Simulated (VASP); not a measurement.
OSZICAR of a VASP run on Ga2In6As8 (ordered alloy cell):

### OSZICAR
```
       N       E                     dE             d eps       ncg     rms          rms(c)
DAV:   1     0.140318316102E+04    0.14032E+04   -0.53623E+04  1416   0.166E+03
DAV:   2     0.185956154320E+03   -0.12172E+04   -0.11847E+04  1432   0.481E+02
DAV:   3    -0.457533510500E+02   -0.23171E+03   -0.22081E+03  1602   0.210E+02
DAV:   4    -0.636832371795E+02   -0.17930E+02   -0.17654E+02  1680   0.566E+01
DAV:   5    -0.644626136572E+02   -0.77938E+00   -0.77599E+00  1896   0.122E+01    0.125E+01
DAV:   6    -0.627393248389E+02    0.17233E+01   -0.36867E+00  1882   0.137E+01    0.607E+00
DAV:   7    -0.626221221499E+02    0.11720E+00   -0.17328E+00  1984   0.427E+00    0.186E+00
DAV:   8    -0.626305995688E+02   -0.84774E-02   -0.28810E-01  1792   0.371E+00    0.835E-01
DAV:   9    -0.626268248200E+02    0.37747E-02   -0.33036E-02  1832   0.162E+00    0.560E-01
DAV:  10    -0.626297168325E+02   -0.28920E-02   -0.75876E-03  1864   0.314E-01    0.146E-01
DAV:  11    -0.626300056141E+02   -0.28878E-03   -0.78267E-04  1992   0.831E-02    0.105E-01
DAV:  12    -0.626300249295E+02   -0.19315E-04   -0.73576E-05  1728   0.382E-02    0.153E-02
DAV:  13    -0.626300258788E+02   -0.94923E-06   -0.20549E-05  1920   0.288E-02    0.272E-02
DAV:  14    -0.626300271330E+02   -0.12542E-05   -0.44494E-06  1144   0.939E-03    0.274E-03
DAV:  15    -0.626300279009E+02   -0.76797E-06   -0.38589E-07   864   0.339E-03
   1 F= -.62630028E+02 E0= -.62629425E+02  d E =-.120519E-02
```

Task: Which electronic solver shows in the log?

Result: It is blocked Davidson (ALGO = Normal, or the opening steps of other solvers). The INCAR had ALGO = Normal.

Task: Can the final energy be trusted as converged?

Result: The calculation finished and met its thresholds. It stopped with EDIFF = 1E-6, NELM = 100 (PBE GGA, plane waves, VASP's PBE PAW potentials (set 64)).
